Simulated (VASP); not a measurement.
```
CELL_PARAMETERS angstrom
      0.00000     3.25392     3.25392
      3.25392     0.00000     3.25392
      3.25392     3.25392     0.00000
ATOMIC_POSITIONS crystal
  Mg 0.00000 0.00000 0.00000
  Te 0.25000 0.25000 0.25000
```

Level of theory: modified Becke-Johnson potential (mBJ), VASP's PBE PAW potentials (set 64) (plane waves; VASP). Numerical set-up: 520 eV cut-off, 6×6×6 Γ-centred mesh, Gaussian smearing of 0.050 eV, potentials Mg Te.

mBJ is a potential without an energy functional, so only the levels count. Unless said otherwise, spin-orbit coupling is left out, though it shifts the bands of the heavy elements here.

**Question.** Predict the band gap (over mesh and band path) with the smallest direct gap where there is one.

**Answer.** 
```
Quantity                                        Result
---------------------------------------------  -------
band gap (over mesh and band path)             3.38 eV
smallest direct gap (over mesh and band path)  3.38 eV
```

Only differences to runs with the same potentials and settings are physical.

The compound is MgTe in the zinc blende structure, whereas wurtzite is the usual form. It was relaxed first. The cell's shape comes from a PBE relaxation.
